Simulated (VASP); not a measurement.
Calculation: PBEsol GGA, VASP's PBE PAW potentials (set 64) (plane waves; VASP).

Gaps are without spin-orbit coupling.

```json
{
 "volume_per_atom": "18.70 Å^3/atom",
 "band gap (over mesh and band path)": "1.05 eV",
 "smallest direct gap (over mesh and band path)": "1.42 eV"
}
```

### Question
Which relaxed crystal gives these values?
A) SiO2, P4_2/mnm (136)
B) ZnCdSe2, P3m1 (156)
C) TlIO3, R3m (160)
D) VCu3S4, P-43m (215)

### Answer
D, VCu3S4, P-43m (215)
